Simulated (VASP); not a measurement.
# Cs3TeCl (Pm-3m) in VASP: a series of runs

One crystal, Cs3TeCl, is run at these levels: PBEsol; tasks: single point.

Program: VASP 6.6.1. These are calculated values, not measurements. Logs are shortened: lines on timing, memory, paths and dates and some standing lists are left out, and cuts for length are marked.

### 1 The crystal as given

The structure is cubic, space group Pm-3m (No. 221). The conventional cell has a = 7.153 Å, b = 7.153 Å, c = 7.153 Å, α = 90.00°, β = 90.00°, γ = 90.00°. Te (site symmetry m-3m) has 6 Cs at 3.58 Å as nearest neighbours. Cs (site symmetry 4/mmm) is surrounded by 2 Te at 3.58 Å.

The cell was built by a generator and needn't be a form met in nature.

### 2 Single point, PBEsol (strain hydro of -0.005)

The input, INCAR:

```
SYSTEM = Cs3TeCl
ALGO = Normal
EDIFF = 1E-6
ENCUT = 520
GGA = PS
ISIF = 2
ISMEAR = 0
LASPH = .True.
LCHARG = .False.
LREAL = .False.
LWAVE = .False.
NBANDS = 28
NELM = 60
PREC = Accurate
SIGMA = 0.01
```

The input, KPOINTS:

```
k-points
0
Gamma
  4 4 4
  0 0 0
```

The input, POSCAR:

```
Cs3TeCl
1.0
    7.1175680403      0.0000000000      0.0000000000
    0.0000000000      7.1175680403      0.0000000000
    0.0000000000      0.0000000000      7.1175680403
Cl Te Cs
1 1 3
Direct
    0.0000000000      0.0000000000      0.0000000000
    0.5000000000      0.5000000000      0.5000000000
    0.5000000000      0.5000000000      0.0000000000
    0.5000000000      0.0000000000      0.5000000000
    0.0000000000      0.5000000000      0.5000000000
```

Potentials or basis: VASP PAW PBE potentials, release 64 (Cl, Te, Cs_sv).

Command:

```console
$ cat potpaw_PBE.64/Cl/POTCAR potpaw_PBE.64/Te/POTCAR potpaw_PBE.64/Cs_sv/POTCAR > POTCAR
$ mpirun -np 1 vasp_std > vasp.out
```

OUTCAR:

```text
SYSTEM = Cs3TeCl
   EDIFF = 1E-6
   ENCUT = 520
   GGA = PS
   ISIF = 2
   ISMEAR = 0
   LASPH = .True.
   LREAL = .False.
   NELM = 60
   PREC = Accurate

 ion  position               nearest neighbor table
   1  0.000  0.000  0.000-
   2  0.500  0.500  0.500-
   3  0.500  0.500  0.000-
   4  0.500  0.000  0.500-
   5  0.000  0.500  0.500-

  LATTYP: Found a simple cubic cell.
 ALAT       =     7.1175680403

  Lattice vectors:

 A1 = (   7.1175680403,   0.0000000000,   0.0000000000)
 A2 = (   0.0000000000,   7.1175680403,   0.0000000000)
 A3 = (   0.0000000000,   0.0000000000,   7.1175680403)

Analysis of symmetry for initial positions (statically):
=====================================================================
 Subroutine PRICEL returns:
 Original cell was already a primitive cell.

 Routine SETGRP: Setting up the symmetry group for a
 simple cubic supercell.

 Subroutine GETGRP returns: Found 48 space group operations
 (whereof 48 operations were pure point group operations)
 out of a pool of 48 trial point group operations.

The static configuration has the point symmetry O_h .

Analysis of symmetry for dynamics (positions and initial velocities):
=====================================================================
 Subroutine PRICEL returns:
 Original cell was already a primitive cell.

 Routine SETGRP: Setting up the symmetry group for a
 simple cubic supercell.

 Subroutine GETGRP returns: Found 48 space group operations
 (whereof 48 operations were pure point group operations)
 out of a pool of 48 trial point group operations.

The dynamic configuration has the point symmetry O_h .

 Subroutine INISYM returns: Found 48 space group operations
 (whereof 48 operations are pure point group operations),
 and found     1 'primitive' translations

----------------------------------------------------------------------------------------

                                     Primitive cell

  volume of cell :     360.5744

  direct lattice vectors                    reciprocal lattice vectors
     7.117568040  0.000000000  0.000000000     0.140497428  0.000000000  0.000000000
     0.000000000  7.117568040  0.000000000     0.000000000  0.140497428  0.000000000
     0.000000000  0.000000000  7.117568040     0.000000000  0.000000000  0.140497428

  length of vectors
     7.117568040  7.117568040  7.117568040     0.140497428  0.140497428  0.140497428

  position of ions in fractional coordinates (direct lattice)
     0.000000000  0.000000000  0.000000000
     0.500000000  0.500000000  0.500000000
     0.500000000  0.500000000  0.000000000
     0.500000000  0.000000000  0.500000000
     0.000000000  0.500000000  0.500000000

  ion indices of the primitive-cell ions
   primitive index   ion index
                 1           1
                 2           2
                 3           3
                 4           4
                 5           5

----------------------------------------------------------------------------------------

 KPOINTS: k-points

Automatic generation of k-mesh.
 Grid dimensions read from file:
 generate k-points for:    4    4    4

 Generating k-lattice:

  Cartesian coordinates                     Fractional coordinates (reciprocal lattice)
     0.035124357  0.000000000  0.000000000     0.250000000  0.000000000  0.000000000
     0.000000000  0.035124357  0.000000000     0.000000000  0.250000000  0.000000000
     0.000000000  0.000000000  0.035124357     0.000000000  0.000000000  0.250000000

  Length of vectors
     0.035124357  0.035124357  0.035124357

  Shift w.r.t. Gamma in fractional coordinates (k-lattice)
     0.000000000  0.000000000  0.000000000

 Subroutine IBZKPT returns following result:
 ===========================================

 Found     10 irreducible k-points:

 Following reciprocal coordinates:
            Coordinates               Weight
  0.000000  0.000000  0.000000      1.000000
  0.250000  0.000000  0.000000      6.000000
  0.500000  0.000000  0.000000      3.000000
  0.250000  0.250000  0.000000     12.000000
  0.500000  0.250000  0.000000     12.000000
  0.500000  0.500000  0.000000      3.000000
  0.250000  0.250000  0.250000      8.000000
  0.500000  0.250000  0.250000     12.000000
  0.500000  0.500000  0.250000      6.000000
  0.500000  0.500000  0.500000      1.000000
   k-points           NKPTS =     10   k-points in BZ     NKDIM =     10   number of bands    NBANDS=     28
   number of dos      NEDOS =    301   number of ions     NIONS =      5
   total plane-waves  NPLWV = 157464
   dimension x,y,z NGX =    54 NGY =   54 NGZ =   54
   dimension x,y,z NGXF=   108 NGYF=  108 NGZF=  108
   ions per type =               1   1   3
   NGX,Y,Z   is equivalent  to a cutoff of  12.61, 12.61, 12.61 a.u.
   NGXF,Y,Z  is equivalent  to a cutoff of  25.23, 25.23, 25.23 a.u.
 SYSTEM =  Cs3TeCl
   PREC   = accura    normal or accurate (medium, high low for compatibility)
   ISTART =      0    job   : 0-new  1-cont  2-samecut
   ICHARG =      2    charge: 1-file 2-atom 10-const
   ISPIN  =      1    spin polarized calculation?
   LNONCOLLINEAR =      F non collinear calculations
   LSORBIT =      F    spin-orbit coupling
   LASPH  =      T    aspherical Exc in radial PAW
   ENCUT  =  520.0 eV  38.22 Ry    6.18 a.u.  13.23 13.23 13.23*2*pi/ulx,y,z
   NELM   =     60;   NELMIN=  2; NELMDL= -5     # of ELM steps
   EDIFF  = 0.1E-05   stopping-criterion for ELM
   LREAL  =      F    real-space projection
   EDIFFG = 0.1E-04   stopping-criterion for IOM
   NSW    =      0    number of steps for IOM
   IBRION =     -1    ionic relax: 0-MD 1-quasi-New 2-CG
   NFREE  =      0    steps in history (QN), initial steepest desc. (CG)
   ISIF   =      2    stress and relaxation
   ISYM   =      2    0-nonsym 1-usesym 2-fastsym
   POTIM  = 0.5000    time-step for ionic-motion
   TEBEG  =    0.0;   TEEND  =   0.0 temperature during run
   PSTRESS=    0.0 pullay stress
   NELECT =      40.0000    total number of electrons
   NUPDOWN=      -1.0000    fix difference up-down
   EMIN   =  10.00;   EMAX   =-10.00  energy-range for DOS
   EFERMI =   0.00;   METHOD = LEGACY
   ISMEAR =     0;   SIGMA  =   0.01  broadening in eV -4-tet -1-fermi 0-gaus
   EFERMI_NEDOS =   21; number of points for ismear=-14 and -15
   IALGO  =     38    algorithm
   IMIX   =      4    mixing-type and parameters
     AMIX     =   0.40;   BMIX     =  1.00
     AMIX_MAG =   1.60;   BMIX_MAG =  1.00
  volume/ion in A,a.u.               =      72.11       486.66
  Fermi-wavevector in a.u.,A,eV,Ry     =   0.786617  1.486490  8.418822  0.618766
  Thomas-Fermi vector in A             =   1.891191
   LORBIT       =      0    0 simple, 1 ext, 2 COOP (PROOUT), +10 PAW based schemes
   GGA     = PS    functional components
   LHFCALC =     F    Hartree Fock is set to
   AEXX    =    0.0000 exact exchange contribution
   IVDW    =     0    specifies the selected vdW correction
   LEPSILON=     F    determine dielectric tensor
   LRPA    =     F    only Hartree local field effects (RPA)
 non-spin polarized calculation
 Gauss-broadening in eV      SIGMA  =   0.01
  energy-cutoff  :      520.00
  volume of cell :      360.57
 maximum number of plane-waves:      9808
 NGX is ok and might be reduce to    54
   NGX = 27   NGY = 27   NGZ = 27

 number of electron      39.9999982 magnetization

 Free energy of the ion-electron system (eV)
  ---------------------------------------------------
  ext. energy  EPLUGINS =         0.00000000
  ---------------------------------------------------
  free energy    TOTEN  =       -13.68031593 eV

  energy without entropy =      -13.68031593  energy(sigma->0) =      -13.68031593

 E-fermi :  -0.2584     XC(G=0):  -5.7569

 val. band max:       -0.3081513165   @ k =   0.0000   0.0000   0.0000
 cond. band min:       1.1208976503   @ k =   0.0000   0.0000   0.0000
 fundamental gap:      1.4290489668
 Fermi energy:        -0.2584149631

 k-point     1 :       0.0000    0.0000    0.0000
  band No.  band energies     occupation
      1     -22.3512      2.00000
      2     -22.3289      2.00000
      3     -22.3289      2.00000
      4     -13.3127      2.00000
      5      -9.3184      2.00000
      6      -9.3094      2.00000
[... 20 lines left out ...]
     27       4.8218      0.00000
     28       4.9604      0.00000

 k-point     2 :       0.2500    0.0000    0.0000
  band No.  band energies     occupation
      1     -22.3483      2.00000
      2     -22.3316      2.00000
      3     -22.3289      2.00000
      4     -13.3127      2.00000
      5      -9.7012      2.00000
      6      -9.2916      2.00000
[... 20 lines left out ...]
     27       4.3215      0.00000
     28       4.5342      0.00000

 k-point     3 :       0.5000    0.0000    0.0000
  band No.  band energies     occupation
      1     -22.3437      2.00000
      2     -22.3361      2.00000
      3     -22.3288      2.00000
      4     -13.3128      2.00000
      5      -9.8664      2.00000
      6      -9.2670      2.00000
[... 20 lines left out ...]
     27       3.9534      0.00000
     28       4.3018      0.00000

 k-point     4 :       0.2500    0.2500    0.0000
  band No.  band energies     occupation
      1     -22.3458      2.00000
      2     -22.3325      2.00000
      3     -22.3304      2.00000
      4     -13.3127      2.00000
      5      -9.8941      2.00000
      6      -9.2734      2.00000
[... 144 lines left out ...]
     27       3.6883      0.00000
     28       3.8838      0.00000

 k-point     9 :       0.5000    0.5000    0.2500
  band No.  band energies     occupation
      1     -22.3362      2.00000
      2     -22.3360      2.00000
      3     -22.3360      2.00000
      4     -13.3125      2.00000
      5     -10.2563      2.00000
      6      -9.3016      2.00000
[... 20 lines left out ...]
     27       3.8026      0.00000
     28       3.9117      0.00000

 k-point    10 :       0.5000    0.5000    0.5000
  band No.  band energies     occupation
      1     -22.3360      2.00000
      2     -22.3360      2.00000
      3     -22.3360      2.00000
      4     -13.3124      2.00000
      5     -10.3502      2.00000
      6      -9.3020      2.00000
[... 20 lines left out ...]
     27       3.8200      0.00000
     28       4.0294      0.00000

------------------------ aborting loop because EDIFF is reached ----------------------------------------

  FORCE on cell =-STRESS in cart. coord.  units (eV):
  Direction    XX          YY          ZZ          XY          YZ          ZX
  --------------------------------------------------------------------------------------
  -------------------------------------------------------------------------------------
  Total        0.3187810      0.3187810      0.3187810      0.0000000      0.0000000      0.0000000
  in kB        1.4164722      1.4164722      1.4164722      0.0000000      0.0000000      0.0000000
  external PRESSURE =       1.4164722 kB  Pullay stress =       0.0000000 kB

 VOLUME and BASIS-vectors are now :
 -----------------------------------------------------------------------------
  energy-cutoff  :      520.00
  volume of cell :      360.57
      direct lattice vectors                 reciprocal lattice vectors
     7.117568040  0.000000000  0.000000000     0.140497428  0.000000000  0.000000000
     0.000000000  7.117568040  0.000000000     0.000000000  0.140497428  0.000000000
     0.000000000  0.000000000  7.117568040     0.000000000  0.000000000  0.140497428

 POSITION                                       TOTAL-FORCE (eV/Angst)
 -----------------------------------------------------------------------------------
      0.00000      0.00000      0.00000         0.000000      0.000000      0.000000
      3.55878      3.55878      3.55878         0.000000      0.000000      0.000000
      3.55878      3.55878      0.00000         0.000000      0.000000      0.000000
      3.55878      0.00000      3.55878         0.000000      0.000000      0.000000
      0.00000      3.55878      3.55878         0.000000      0.000000      0.000000
 -----------------------------------------------------------------------------------
    total drift:                                0.000000      0.000000      0.000000

  FREE ENERGIE OF THE ION-ELECTRON SYSTEM (eV)
  ---------------------------------------------------
  free  energy   TOTEN  =       -13.6803159342 eV

  energy  without entropy=      -13.6803159342  energy(sigma->0) =      -13.68031593
```

It took 73 s on 1 thread of Intel Xeon 6975P-C (Granite Rapids), shared host; peak memory 0.45 GiB.

Results:

```yaml
Free_energy: -13.6803 eV
Pressure: 0.1 GPa
Band_gap_on_the_k_mesh: 1.43 eV, direct
```

Caveat: the PAW data sets were made with another functional, which shifts forces and pressure a little; spin-orbit coupling is left out, which moves the levels of the heavy elements. A k mesh can miss the band edges.

### 3 Single point, PBEsol

The input, INCAR:

```
SYSTEM = Cs3TeCl
PREC     = Accurate       ! precision mode
ENCUT    = 520            ! plane-wave cutoff, eV
EDIFF    = 1E-6           ! SCF threshold, eV
ISMEAR   = 0              ! smearing method
SIGMA    = 0.01           ! smearing width, eV
LREAL    = .FALSE.        ! projectors in reciprocal space
LASPH    = .TRUE.         ! aspherical terms in the spheres
NELM     = 100            ! most SCF steps
ALGO     = Normal         ! electronic algorithm
ISIF     = 2              ! what is computed and relaxed
LWAVE    = .FALSE.        ! write WAVECAR
LCHARG   = .FALSE.        ! write CHGCAR
GGA      = PS             ! functional
NBANDS   = 28             ! bands
```

The input, KPOINTS:

```
Automatic mesh
0
G
  4 4 4
  0 0 0
```

POSCAR, as its differences from that of step 2:

```diff
@@ -2,5 +2,5 @@
 1.0
-    7.1175680403      0.0000000000      0.0000000000
-    0.0000000000      7.1175680403      0.0000000000
-    0.0000000000      0.0000000000      7.1175680403
+    7.1533347139      0.0000000000      0.0000000000
+    0.0000000000      7.1533347139      0.0000000000
+    0.0000000000      0.0000000000      7.1533347139
 Cl Te Cs
```

Potentials or basis: VASP PAW PBE potentials, release 64 (Cl, Te, Cs_sv).

Command:

```console
$ cat potpaw_PBE.64/Cl/POTCAR potpaw_PBE.64/Te/POTCAR potpaw_PBE.64/Cs_sv/POTCAR > POTCAR
$ mpirun -np 1 vasp_std > vasp.out
```

Wall time 72 s (1 thread of Intel Xeon 6975P-C (Granite Rapids), shared host); peak memory 0.45 GiB.

It converged, with:

| Property | Result |
| --- | --- |
| Free energy | -13.6836 eV |
| Pressure | 0.0 GPa |
| Band gap on the k mesh | 1.45 eV, direct |

Levels at points of the mesh, in eV from the valence-band top:
```
           k point  band 17  band 18  band 19  band 20  band 21  band 22  band 23  band 24
(0.00, 0.00, 0.00)    -1.40     0.00     0.00     0.00     1.45     2.96     2.96     2.97
(0.50, 0.00, 0.00)    -1.40    -0.93    -0.10    -0.10     2.42     2.57     3.13     3.55
(0.50, 0.50, 0.00)    -1.41    -0.99    -0.99    -0.19     3.20     3.28     3.28     3.44
(0.50, 0.50, 0.50)    -1.41    -1.09    -1.09    -1.09     3.06     3.51     3.51     3.51
```

Caveat: the PAW data sets were made with another functional, which shifts forces and pressure a little; spin-orbit coupling is left out, which moves the levels of the heavy elements. As with any semilocal functional, this PBEsol gap is likely too small.

### 4 Single point, PBEsol (strain zz of -0.005)

The input, INCAR:

```
  ALGO = Normal
  EDIFF = 1E-6
  ENCUT = 520
  GGA = PS
  ISIF = 2
  ISMEAR = 0
  LASPH = T
  LCHARG = F
  LREAL = F
  LWAVE = F
  NBANDS = 28
  NELM = 60
  PREC = Accurate
  SIGMA = 0.01
```

The input, KPOINTS:

```
k-points
0
Gamma
  4 4 4
```

POSCAR, as its differences from that of step 3:

```diff
@@ -4,3 +4,3 @@
     0.0000000000      7.1533347139      0.0000000000
-    0.0000000000      0.0000000000      7.1533347139
+    0.0000000000      0.0000000000      7.1175680403
 Cl Te Cs
```

Command:

```console
$ cat potpaw_PBE.64/Cl/POTCAR potpaw_PBE.64/Te/POTCAR potpaw_PBE.64/Cs_sv/POTCAR > POTCAR
$ mpirun -np 1 vasp_std > vasp.out
```

It took 1.8 min on 1 thread of Intel Xeon 6975P-C (Granite Rapids), shared host; peak memory 0.49 GiB.

It converged, with:

* Free energy: -13.6825 eV
* Pressure: 0.1 GPa
* Band gap on the k mesh: 1.42 eV, direct

Stress tensor (GPa, compression positive):
```
0.03 0.00 0.00
0.00 0.03 0.00
0.00 0.00 0.14
```

Levels at points of the mesh, in eV from the valence-band top:
| k point | band 18 | band 19 | band 20 | band 21 | band 22 | band 23 |
| --- | --- | --- | --- | --- | --- | --- |
| (0.00, 0.00, 0.00) | -0.03 | -0.03 | 0.00 | 1.42 | 2.93 | 2.94 |
| (0.50, 0.00, 0.00) | -0.96 | -0.12 | -0.10 | 2.40 | 2.55 | 3.10 |
| (0.50, 0.50, 0.00) | -1.01 | -1.01 | -0.19 | 3.18 | 3.26 | 3.26 |
| (0.00, 0.00, 0.50) | -0.96 | -0.13 | -0.13 | 2.41 | 2.55 | 3.11 |
| (0.50, 0.00, 0.50) | -1.02 | -1.02 | -0.22 | 3.19 | 3.25 | 3.27 |
| (0.50, 0.50, 0.50) | -1.12 | -1.12 | -1.12 | 3.04 | 3.48 | 3.50 |

Caveat: the PAW data sets were made with another functional, which shifts forces and pressure a little; spin-orbit coupling is left out, which moves the levels of the heavy elements.

### 5 Single point, PBEsol (strain zz of +0.005)

The input, INCAR:

```
PREC     = Accurate       # precision mode
ENCUT    = 520            # plane-wave cutoff, eV
EDIFF    = 1E-6           # SCF threshold, eV
ISMEAR   = 0              # smearing method
SIGMA    = 0.01           # smearing width, eV
LREAL    = False          # projectors in reciprocal space
LASPH    = True           # aspherical terms in the spheres
NELM     = 60             # most SCF steps
ALGO     = Normal         # electronic algorithm
ISIF     = 2              # what is computed and relaxed
LWAVE    = False          # write WAVECAR
LCHARG   = True           # write CHGCAR
GGA      = PS             # functional
LELF     = True           # ELF
LVHAR    = True         
NBANDS   = 28             # bands
```

The input, KPOINTS:

```
regular mesh
0
Gamma
  4 4 4
```

POSCAR, as its differences from that of step 4:

```diff
@@ -4,3 +4,3 @@
     0.0000000000      7.1533347139      0.0000000000
-    0.0000000000      0.0000000000      7.1175680403
+    0.0000000000      0.0000000000      7.1891013875
 Cl Te Cs
```

Command:

```console
$ cat potpaw_PBE.64/Cl/POTCAR potpaw_PBE.64/Te/POTCAR potpaw_PBE.64/Cs_sv/POTCAR > POTCAR
$ mpirun -np 1 vasp_std > vasp.out
```

Wall time 1.9 min (1 thread of Intel Xeon 6975P-C (Granite Rapids), shared host); peak memory 0.5 GiB.

The run converged. Its results:

```yaml
Free_energy: -13.6835 eV
Pressure: 0.0 GPa
Band_gap_on_the_k_mesh: 1.44 eV, direct
```

Stress tensor (GPa, compression positive):
```
 0.03  0.00  0.00
 0.00  0.03  0.00
 0.00  0.00 -0.07
```

Levels at points of the mesh, in eV from the valence-band top:
```
           k point  band 17  band 18  band 19  band 20  band 21  band 22  band 23  band 24
(0.00, 0.00, 0.00)    -1.39    -0.02     0.00     0.00     1.44     2.95     2.97     2.97
(0.50, 0.00, 0.00)    -1.40    -0.93    -0.12    -0.10     2.41     2.57     3.13     3.54
(0.50, 0.50, 0.00)    -1.40    -0.99    -0.99    -0.22     3.20     3.27     3.27     3.43
(0.00, 0.00, 0.50)    -1.40    -0.93    -0.10    -0.10     2.40     2.56     3.12     3.55
(0.50, 0.00, 0.50)    -1.40    -0.98    -0.98    -0.19     3.20     3.26     3.27     3.43
(0.50, 0.50, 0.50)    -1.41    -1.09    -1.09    -1.08     3.06     3.50     3.50     3.52
```

Caveat: the PAW data sets were made with another functional, which shifts forces and pressure a little; spin-orbit coupling is left out, which moves the levels of the heavy elements. A k mesh can miss the band edges.

### 6 Overview

| cell | gap on the mesh (eV) | pressure (GPa) |
| --- | --- | --- |
| strain hydro of -0.005 | 1.43 | 0.1 |
| as given | 1.45 | 0.0 |
| strain zz of -0.005 | 1.42 | 0.1 |
| strain zz of +0.005 | 1.44 | 0.0 |

Alike in all rows: task single point; level PBEsol; potentials or basis VASP PAW PBE potentials, release 64 (Cl, Te, Cs_sv); no spin polarisation; k mesh 4 × 4 × 4; cutoff (eV) 520; smearing gaussian 0.01 eV.

Caveats: the PAW data sets were made with another functional, which shifts forces and pressure a little; spin-orbit coupling is left out, which moves the levels of the heavy elements.

Total energies depend on the potentials used, so only differences within one code and one set of settings carry meaning.
